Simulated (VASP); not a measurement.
# InBi: structure and properties in VASP, part 3 of 6

What structure and properties does optB86b-vdW give InBi, and how near are they to the measured ones? The start is a cell from a database of measured crystal structures.

VASP 6.6.1, plane waves and PAW; the level of theory is named at each step.

Still holding for the runs below: The k-mesh is coarse for a metal.

So far. Step 3 (Relaxing cell and atoms (optB86b-vdW)): It ends with a largest force of 0.005 eV/Å and a pressure of -0.04 GPa. The volume lies -0.1 % from that of the database's start, which holds the thermal and zero-point expansion of its experiment.

## 4. Density, ELF and potential (optB86b-vdW)

Level of this step: optB86b-vdW; plane waves and PAW (In_d, Bi_d) (VASP).

The relaxed cell gets a fresh self-consistent run, on a basis set for its own volume, to fix the density and to check the remaining stress.

INCAR reads:

```
SYSTEM = InBi
PREC = Accurate
ENCUT = 400
EDIFF = 1E-06
NELM = 100
ISMEAR = 1
SIGMA = 0.2
LREAL = .FALSE.
ALGO = Normal
GGA = MK
AGGAC = 0
LUSE_VDW = .TRUE.
PARAM1 = 0.1234
PARAM2 = 1
LASPH = .TRUE.
NBANDS = 34
LORBIT = 11
LWAVE = .FALSE.
LCHARG = .TRUE.
ISIF = 2
LELF = .TRUE.
LVHAR = .TRUE.
```

POSCAR reads:

```
InBi
1.0
    4.9636114921      0.0000000000      0.0000000000
    0.0000000000      4.9636114921      0.0000000000
    0.0000000000      0.0000000000      4.8454605120
In Bi
2 2
Direct
    0.0000000000      0.0000000000      0.0000000000
    0.5000000000      0.5000000000      0.0000000000
    0.0000000000      0.5000000000      0.4036044969
    0.5000000000      0.0000000000      0.5963955031
```

KPOINTS reads:

```
Automatic mesh
0
Gamma
5 5 5
0 0 0
```

PAW data sets: In_d and Bi_d (PBE family, release 64).

Started as:

```sh
$ mpirun -np 4 vasp_std
```

The log of the run:

```text
[banner, memory and clock lines left out]
running    4 mpi-ranks, on    1 nodes
 distrk:  each k-point on    4 cores,    1 groups
 distr:  one band on    1 cores,    4 groups

 POSCAR found type information on POSCAR InBi
 POSCAR found :  2 types and       4 ions
 [... a notice as in an earlier step ...]

 [... a notice as in an earlier step ...]

 LDA part: xc-table for (Slater+PW92), standard interpolation
|                                                                             |
|           W    W    AA    RRRRR   N    N  II  N    N   GGGG   !!!           |
|           W    W   A  A   R    R  NN   N  II  NN   N  G    G  !!!           |
|           W    W  A    A  R    R  N N  N  II  N N  N  G       !!!           |
|           W WW W  AAAAAA  RRRRR   N  N N  II  N  N N  G  GGG   !            |
|           WW  WW  A    A  R   R   N   NN  II  N   NN  G    G                |
|           W    W  A    A  R    R  N    N  II  N    N   GGGG   !!!           |
|                                                                             |
|     The number of bands has been changed from the values supplied in        |
|     The orbitals not found in the WAVECAR file will be initialized with     |
|     random numbers, which is usually adequate. For correlated               |
|     calculations, however, you should redo the groundstate calculation.     |
|     I found NBANDS = 34. Now, NBANDS = 36.                                  |
|                                                                             |

 POSCAR, INCAR and KPOINTS ok, starting setup
 FFT: planning ... GRIDC
 FFT: planning ... GRID_SOFT
 FFT: planning ... GRID
 WAVECAR not read
 entering main loop
       N       E                     dE             d eps       ncg     rms          rms(c)
DAV:   1     0.586879079561E+03    0.58688E+03   -0.24131E+04  1296   0.173E+03
DAV:   2     0.650325738095E+02   -0.52185E+03   -0.51404E+03  1296   0.478E+02
DAV:   3     0.250025944087E+01   -0.62532E+02   -0.61944E+02  1516   0.192E+02
DAV:   4    -0.309281280861E+00   -0.28095E+01   -0.28044E+01  1592   0.438E+01
DAV:   5    -0.453059084555E+00   -0.14378E+00   -0.14377E+00  2036   0.840E+00    0.285E+00
DAV:   6    -0.402275230788E+00    0.50784E-01   -0.11805E-01  1664   0.397E+00    0.151E+00
DAV:   7    -0.392676122900E+00    0.95991E-02   -0.50067E-02  1680   0.215E+00    0.327E-01
DAV:   8    -0.392851712722E+00   -0.17559E-03   -0.61244E-03  1732   0.754E-01    0.958E-02
DAV:   9    -0.392969509267E+00   -0.11780E-03   -0.41626E-04  1992   0.151E-01    0.325E-02
DAV:  10    -0.392968710490E+00    0.79878E-06   -0.27560E-05  1536   0.435E-02    0.745E-03
DAV:  11    -0.392968715198E+00   -0.47075E-08   -0.40448E-06  1124   0.134E-02
   1 F= -.39296872E+00 E0= -.39406974E+00  d E =0.330308E-02
```

The job ended after 16 s (4 MPI ranks of Intel Xeon Platinum 8259CL at 2.50GHz (Skylake/Cascade Lake), shared host; peak memory 0.95 GiB).

OUTCAR, selected parts (step 4):

```text
  LATTYP: Found a simple tetragonal cell.
 ALAT       =     4.9636114921
 C/A-ratio  =     0.9761965697

 Found     18 irreducible k-points:

   k-points           NKPTS =     18   k-points in BZ     NKDIM =     18   number of bands    NBANDS=     36

   dimension x,y,z NGX =    32 NGY =   32 NGZ =   32
   dimension x,y,z NGXF=    64 NGYF=   64 NGZF=   64

   ENCUT  =  400.0 eV  29.40 Ry    5.42 a.u.   8.09  8.09  7.90*2*pi/ulx,y,z

   NELECT =      56.0000    total number of electrons

 E-fermi :   6.7527

 k-point     1 :       0.0000    0.0000    0.0000
  band No.  band energies     occupation
    ...
     23       2.3932      2.00000
     24       3.6417      2.00000
     25       3.6417      2.00000
     26       4.2076      2.00000
     27       4.7419      2.00000
     28       7.7132     -0.00000
     29       8.1021     -0.00000
     30       8.1021     -0.00000
     31      10.0832     -0.00000
     32      10.0832     -0.00000
    ...

 k-point     2 :       0.2000    0.0000    0.0000
  band No.  band energies     occupation
    ...
     24       2.5984      2.00000
     25       3.9228      2.00000
     26       4.7925      2.00000
     27       6.1615      2.00024
     28       6.4115      2.03659
     29       7.3494     -0.00020
     30       8.9471     -0.00000
     31       8.9914     -0.00000
     32       9.9659     -0.00000
     33      10.3403     -0.00000
    ...

Total vdW correction in eV:      9.8608700

  Total       -0.0386094     -0.0386094     -0.0027724      0.0000000     -0.0000000      0.0000000
  in kB       -0.5181716     -0.5181716     -0.0372084      0.0000000     -0.0000000      0.0000000
  external PRESSURE =      -0.3578505 kB  Pullay stress =       0.0000000 kB

  energy-cutoff  :      400.00
  volume of cell :      119.38
      direct lattice vectors                 reciprocal lattice vectors
     4.963611492  0.000000000  0.000000000     0.201466211  0.000000000  0.000000000
     0.000000000  4.963611492  0.000000000     0.000000000  0.201466211  0.000000000
     0.000000000  0.000000000  4.845460512     0.000000000  0.000000000  0.206378733

 POSITION                                       TOTAL-FORCE (eV/Angst)
 -----------------------------------------------------------------------------------
      0.00000      0.00000      0.00000         0.000000      0.000000      0.000000
      2.48181      2.48181      0.00000         0.000000     -0.000000      0.000000
      0.00000      2.48181      1.95565         0.000000     -0.000000     -0.005337
      2.48181      0.00000      2.88981         0.000000      0.000000      0.005337
 -----------------------------------------------------------------------------------
    total drift:                                0.000000     -0.000000     -0.000000

  FREE ENERGIE OF THE ION-ELECTRON SYSTEM (eV)
  ---------------------------------------------------
  free  energy   TOTEN  =        -0.3929687152 eV

  energy  without entropy=       -0.3962717995  energy(sigma->0) =       -0.39406974

Total vdW correction in eV:      9.8608304

 total charge
# of ion       s       p       d       tot
------------------------------------------
    1        0.998   0.488   9.853  11.339
    2        0.998   0.488   9.853  11.339
    3        1.532   1.341   9.911  12.784
    4        1.532   1.341   9.911  12.784
--------------------------------------------------
tot          5.059   3.658  39.528  48.245

[... 3 parts as in an earlier step ...]

[... 6 further parts left out ...]
```

This step gave:

- SCF cycles: 11
- bands: 36
- free energy (TOTEN): -0.3930 eV
- energy at zero smearing: -0.3941 eV
- pressure: -0.03579 GPa

Valence electrons inside each PAW sphere by angular momentum. Sphere charges, by row:

| atom | s (e) | p (e) | d (e) | tot (e) |
| --- | --- | --- | --- | --- |
| In1 | 0.998 | 0.488 | 9.853 | 11.34 |
| In2 | 0.998 | 0.488 | 9.853 | 11.34 |
| Bi3 | 1.532 | 1.341 | 9.911 | 12.78 |
| Bi4 | 1.532 | 1.341 | 9.911 | 12.78 |

ELF in the ac plane at fractional y = 0.000, with atoms of In and Bi within 0.2 Å of it. It is the smooth field of the valence electrons, not physical close to the nuclei.

Values, 13 rows by 14 columns, each cell a mean:
```
0.03 0.11 0.31 0.30 0.31 0.29 0.29 0.29 0.29 0.30 0.29 0.32 0.23 0.05
0.21 0.29 0.33 0.31 0.38 0.38 0.38 0.38 0.38 0.38 0.35 0.31 0.33 0.25
0.32 0.31 0.31 0.38 0.41 0.46 0.50 0.51 0.49 0.42 0.40 0.34 0.30 0.32
0.27 0.28 0.33 0.39 0.46 0.51 0.37 0.32 0.44 0.52 0.42 0.37 0.30 0.27
0.16 0.19 0.29 0.40 0.52 0.41 0.27 0.37 0.27 0.52 0.45 0.36 0.24 0.17
0.08 0.12 0.24 0.40 0.53 0.43 0.29 0.38 0.29 0.54 0.46 0.34 0.18 0.09
0.06 0.09 0.19 0.37 0.50 0.55 0.43 0.38 0.49 0.56 0.44 0.29 0.13 0.07
0.11 0.10 0.14 0.27 0.43 0.53 0.57 0.57 0.56 0.48 0.37 0.20 0.12 0.10
0.22 0.20 0.16 0.16 0.28 0.42 0.48 0.49 0.47 0.37 0.22 0.15 0.17 0.21
0.29 0.27 0.23 0.16 0.14 0.21 0.29 0.31 0.26 0.17 0.14 0.19 0.25 0.28
0.31 0.33 0.29 0.23 0.14 0.09 0.09 0.09 0.09 0.10 0.18 0.26 0.32 0.32
0.08 0.19 0.33 0.27 0.21 0.11 0.07 0.07 0.08 0.15 0.24 0.31 0.29 0.12
0.15 0.07 0.28 0.30 0.25 0.18 0.15 0.14 0.16 0.22 0.27 0.33 0.19 0.03
```
Columns run along a (5.0 Å), rows up along c (4.8 Å). Atoms in or near the plane, at fractional coordinates: In at (0.00, 0.00), Bi at (0.50, 0.60).

Valence density in the ac plane at fractional y = 0.000, with atoms of In and Bi within 0.2 Å of it. It is the smooth field of the valence electrons, not physical close to the nuclei.

Values in e/Å³, 13 rows by 14 columns, each cell a mean:
```
 8  5  1  0  0  0  0  0  0  0  0  1  2  7
 3  1  1  0  0  0  0  0  0  0  0  0  1  2
 0  0  0  0  0  1  1  1  1  0  0  0  0  0
 0  0  0  0  0  2  3  4  3  1  0  0  0  0
 0  0  0  0  1  3  7  9  5  2  0  0  0  0
 0  0  0  0  1  3  7  8  5  2  0  0  0  0
 0  0  0  0  0  1  3  4  3  1  0  0  0  0
 0  0  0  0  0  0  1  1  1  0  0  0  0  0
 0  0  0  0  0  0  0  0  0  0  0  0  0  0
 0  0  0  0  0  0  0  0  0  0  0  0  0  0
 1  1  0  0  0  0  0  0  0  0  0  0  0  1
 5  3  1  0  0  0  0  0  0  0  0  0  2  4
11  6  2  0  0  0  0  0  0  0  0  1  3  8
```
Columns run along a (5.0 Å), rows up along c (4.8 Å). Atoms in or near the plane, at fractional coordinates: In at (0.00, 0.00), Bi at (0.50, 0.60).

Electrostatic potential energy in the ac plane at fractional y = 0.000, with atoms of In and Bi within 0.2 Å of it. With pseudopotentials it is smooth inside the atoms' cores, unlike the true potential.

Ten even steps from '0' (-96 eV) to '9' (4 eV), each cell a mean:
```
02699999999841
45899999999974
88999876799998
99998521379999
99997200058999
99997300058999
99998522379999
99999876799999
99999999999999
99999999999999
67999999999986
13799999999852
01599999999730
```
Columns run along a (5.0 Å; values clipped at the 3rd and 97th percentile), rows up along c (4.8 Å). Atoms in or near the plane, at fractional coordinates: In at (0.00, 0.00), Bi at (0.50, 0.60).

In this run the pressure is -0.04 GPa, small enough to go on.

## 5. Band structure (optB86b-vdW)

Levels along the symmetry lines show where the bands peak and cross; KPOINTS_OPT computes them in the converged potential.

Edit INCAR of step 4 so:

```diff
@@ -15,8 +15,6 @@
 LASPH = .TRUE.
-NBANDS = 34
+NBANDS = 42
 LORBIT = 11
 LWAVE = .FALSE.
-LCHARG = .TRUE.
-ISIF = 2
-LELF = .TRUE.
-LVHAR = .TRUE.
+LCHARG = .FALSE.
+KPAR = 4
```

POSCAR is that of step 4.

KPOINTS is that of step 4.

KPOINTS_OPT reads:

```
Line mode
16
Line-mode
Reciprocal
  0.00000000   0.00000000   0.00000000 GAMMA
  0.00000000   0.50000000   0.00000000 X

  0.00000000   0.50000000   0.00000000 X
  0.50000000   0.50000000   0.00000000 M

  0.50000000   0.50000000   0.00000000 M
  0.00000000   0.00000000   0.00000000 GAMMA

  0.00000000   0.00000000   0.00000000 GAMMA
  0.00000000   0.00000000   0.50000000 Z

  0.00000000   0.00000000   0.50000000 Z
  0.00000000   0.50000000   0.50000000 R

  0.00000000   0.50000000   0.50000000 R
  0.50000000   0.50000000   0.50000000 A

  0.50000000   0.50000000   0.50000000 A
  0.00000000   0.00000000   0.50000000 Z

  0.00000000   0.50000000   0.00000000 X
  0.00000000   0.50000000   0.50000000 R

  0.50000000   0.50000000   0.00000000 M
  0.50000000   0.50000000   0.50000000 A
```

Started as:

```sh
$ mpirun -np 4 vasp_std
```

The log of the run:

```text
[... set-up lines as in an earlier step ...]
 entering main loop
       N       E                     dE             d eps       ncg     rms          rms(c)
DAV:   1     0.597247451292E+03    0.59725E+03   -0.23305E+04  1512   0.146E+03
DAV:   2     0.709633519169E+02   -0.52628E+03   -0.51244E+03  1520   0.429E+02
DAV:   3     0.304318588877E+01   -0.67920E+02   -0.66876E+02  1752   0.171E+02
DAV:   4    -0.257613346455E+00   -0.33008E+01   -0.32940E+01  1762   0.405E+01
DAV:   5    -0.452253100517E+00   -0.19464E+00   -0.19461E+00  2456   0.831E+00    0.285E+00
DAV:   6    -0.402169219806E+00    0.50084E-01   -0.11040E-01  2026   0.347E+00    0.151E+00
DAV:   7    -0.392645652817E+00    0.95236E-02   -0.45310E-02  2070   0.184E+00    0.327E-01
DAV:   8    -0.392850131760E+00   -0.20448E-03   -0.63239E-03  1952   0.700E-01    0.956E-02
DAV:   9    -0.392970504890E+00   -0.12037E-03   -0.43400E-04  2324   0.142E-01    0.340E-02
DAV:  10    -0.392968797873E+00    0.17070E-05   -0.27939E-05  1988   0.391E-02    0.964E-03
DAV:  11    -0.392968584103E+00    0.21377E-06   -0.38732E-06  1424   0.113E-02
   1 F= -.39296858E+00 E0= -.39406960E+00  d E =0.330305E-02
 Start KPOINTS_OPT (optional k-point list driver)
k-point batch [1-18\144]
       N       E                     dE             ncg
DAV:   1     0.308323819885E+04   -0.64082E+04     1528
DAV:   2    -0.634618807491E+04   -0.94294E+04     1520
DAV:   3    -0.757339642618E+04   -0.12272E+04     1748
DAV:   4    -0.763235792781E+04   -0.58962E+02     1726
DAV:   5    -0.763576533965E+04   -0.34074E+01     2368
DAV:   6    -0.763582244474E+04   -0.57105E-01     2224
DAV:   7    -0.763582423381E+04   -0.17891E-02     2312
DAV:   8    -0.763582429414E+04   -0.60326E-04     2234
DAV:   9    -0.763582429588E+04   -0.17371E-05     1268
DAV:  10    -0.763582429628E+04   -0.40057E-06     1026
[...]
k-point batch [127-144\144]
       N       E                     dE             ncg
DAV:   1     0.304746241693E+04   -0.22220E+05     1524
DAV:   2    -0.647440785162E+04   -0.95219E+04     1520
DAV:   3    -0.771173230669E+04   -0.12373E+04     1790
DAV:   4    -0.776873037609E+04   -0.56998E+02     1848
DAV:   5    -0.777180397992E+04   -0.30736E+01     2424
DAV:   6    -0.777184111018E+04   -0.37130E-01     2198
DAV:   7    -0.777184237349E+04   -0.12633E-02     2304
DAV:   8    -0.777184242205E+04   -0.48555E-04     2284
DAV:   9    -0.777184242342E+04   -0.13742E-05     1160
DAV:  10    -0.777184242382E+04   -0.39667E-06     1022
```

Elapsed: 83 s, on 4 MPI ranks; peak memory 1.6 GiB.

From OUTCAR (step 5):

```text
   k-points           NKPTS =     18   k-points in BZ     NKDIM =     18   number of bands    NBANDS=     42

   NELECT =      56.0000    total number of electrons

 E-fermi :   6.7527

 k-point     4 :       0.2000    0.2000    0.0000
  band No.  band energies     occupation
    ...
     24       2.3201      2.00000
     25       4.3645      2.00000
     26       5.5630      2.00000
     27       5.5708      2.00000
     28       6.5151      2.07047
     29       7.9286     -0.00000
     30       8.2840     -0.00000
     31       9.0942     -0.00000
     32       9.8241     -0.00000
     33      10.2966     -0.00000
    ...

Total vdW correction in eV:      9.8608659

  Total       -0.0386159     -0.0386159     -0.0024463      0.0000000     -0.0000000      0.0000000
  in kB       -0.5182588     -0.5182588     -0.0328320      0.0000000     -0.0000000      0.0000000
  external PRESSURE =      -0.3564499 kB  Pullay stress =       0.0000000 kB

 POSITION                                       TOTAL-FORCE (eV/Angst)
 -----------------------------------------------------------------------------------
      0.00000      0.00000      0.00000         0.000000      0.000000      0.000000
      2.48181      2.48181      0.00000         0.000000      0.000000      0.000000
      0.00000      2.48181      1.95565        -0.000000      0.000000     -0.004772
      2.48181      0.00000      2.88981         0.000000      0.000000      0.004772
 -----------------------------------------------------------------------------------
    total drift:                                0.000000     -0.000000     -0.000000

  FREE ENERGIE OF THE ION-ELECTRON SYSTEM (eV)
  ---------------------------------------------------
  free  energy   TOTEN  =        -0.3929685841 eV

  energy  without entropy=       -0.3962716333  energy(sigma->0) =       -0.39406960

Total vdW correction in eV:      9.8608326

[... 12 parts as in an earlier step ...]

[... 4 further parts left out ...]
```

Spin-orbit coupling is off here; with elements this heavy it splits and shifts levels by tenths of an eV or more.

Numbers from this step:

| Quantity | Value |
| --- | --- |
| bands | 42 |
| pressure | -0.03564 GPa |

Electronic bands along the path, in eV, zero at the Fermi level; # counts the bands kept:

| point | #3 | #4 | #5 | #6 | #7 | #8 | #9 | #10 |
| --- | --- | --- | --- | --- | --- | --- | --- | --- |
| Γ | -3.11 | -2.55 | -2.01 | 0.96 | 1.35 | 1.35 | 3.33 | 3.33 |
| 0.47 of the way | -2.73 | -1.92 | -0.56 | -0.18 | 0.38 | 2.00 | 2.30 | 3.10 |
| X | -1.58 | -1.58 | -1.45 | -1.45 | 1.49 | 1.49 | 2.95 | 2.95 |
| 0.47 of the way | -1.41 | -1.41 | -0.73 | -0.73 | 1.89 | 1.89 | 2.53 | 2.53 |
| M | -0.81 | -0.81 | 0.58 | 0.58 | 0.69 | 0.69 | 0.89 | 0.89 |
| 0.47 of the way | -1.91 | -1.56 | -0.83 | 0.35 | 1.00 | 1.26 | 2.45 | 3.41 |
| Γ | -3.11 | -2.55 | -2.01 | 0.96 | 1.35 | 1.35 | 3.33 | 3.33 |
| 0.53 of the way | -2.60 | -2.32 | -0.29 | 0.47 | 0.47 | 0.57 | 2.10 | 3.08 |
| Z | -1.74 | -1.74 | -0.79 | -0.79 | -0.69 | 1.23 | 2.92 | 3.62 |
| 0.47 of the way | -1.84 | -1.44 | -1.03 | -0.57 | 0.74 | 2.06 | 2.58 | 2.59 |
| R | -1.08 | -1.08 | -0.60 | -0.60 | 0.17 | 0.17 | 2.08 | 2.08 |
| 0.47 of the way | -3.01 | -3.01 | -1.74 | -1.74 | 2.14 | 2.14 | 4.21 | 4.21 |
| A | -3.95 | -3.95 | -3.44 | -3.44 | 4.28 | 4.28 | 5.91 | 5.91 |
| 0.53 of the way | -3.11 | -3.04 | -0.85 | -0.18 | 0.84 | 2.13 | 2.92 | 3.60 |
| Z | -1.74 | -1.74 | -0.79 | -0.79 | -0.69 | 1.23 | 2.92 | 3.62 |
| jump to X | -1.58 | -1.58 | -1.45 | -1.45 | 1.49 | 1.49 | 2.95 | 2.95 |
| 0.53 of the way | -1.55 | -1.55 | -1.06 | -1.06 | 1.34 | 1.34 | 3.14 | 3.14 |
| R | -1.08 | -1.08 | -0.60 | -0.60 | 0.17 | 0.17 | 2.08 | 2.08 |
| jump to M | -0.81 | -0.81 | 0.58 | 0.58 | 0.69 | 0.69 | 0.89 | 0.89 |
| 0.47 of the way | -2.42 | -2.42 | -1.97 | -1.97 | 3.25 | 3.25 | 3.26 | 3.26 |
| A | -3.95 | -3.95 | -3.44 | -3.44 | 4.28 | 4.28 | 5.91 | 5.91 |

Of the projections kept (In, Bi), the largest for each band there; the rest of the weight can lie on other orbitals:

| point | #3 | #4 | #5 | #6 | #7 | #8 | #9 | #10 |
| --- | --- | --- | --- | --- | --- | --- | --- | --- |
| Γ | Bi 0.70 | In 0.97 | Bi 0.69 | Bi 0.93 | Bi 0.80 | Bi 0.80 | In 0.59 | In 0.59 |
| X | Bi 0.74 | Bi 0.74 | Bi 0.72 | Bi 0.72 | In 0.57 | In 0.57 | Bi 0.57 | Bi 0.57 |
| M | Bi 0.67 | Bi 0.67 | Bi 0.53 | Bi 0.53 | In 0.53 | In 0.53 | Bi 0.59 | Bi 0.59 |
| Γ | Bi 0.70 | In 0.97 | Bi 0.69 | Bi 0.93 | Bi 0.80 | Bi 0.80 | In 0.59 | In 0.59 |
| Z | Bi 0.93 | Bi 0.93 | In 0.63 | In 0.63 | Bi 0.89 | In 0.80 | In 0.61 | Bi 0.83 |
| R | Bi 0.69 | Bi 0.69 | Bi 0.83 | Bi 0.83 | In 0.56 | In 0.56 | In 0.78 | In 0.78 |

There is no gap at this level.

[end of part 3 of 6]

[Lines on the potential files, build, host, timing and source positions are cut from VASP's logs without a mark.]

[Logs are printed without paths, hosts, clocks, repeated set-up lines and the standing remarks that a program may print on its own settings, such as how far it seeks lower states.]

[Hosts, paths, dates, database ids (printed as entryN), source tags and the programs' standing remarks are cut or masked in the printed files.]

[A measured line is paired with the nearest computed mode of its activity, which favours agreement.]

[In band tables of VASP the shares of atoms and orbitals are scaled to a sum of 1 inside the atoms' spheres.]
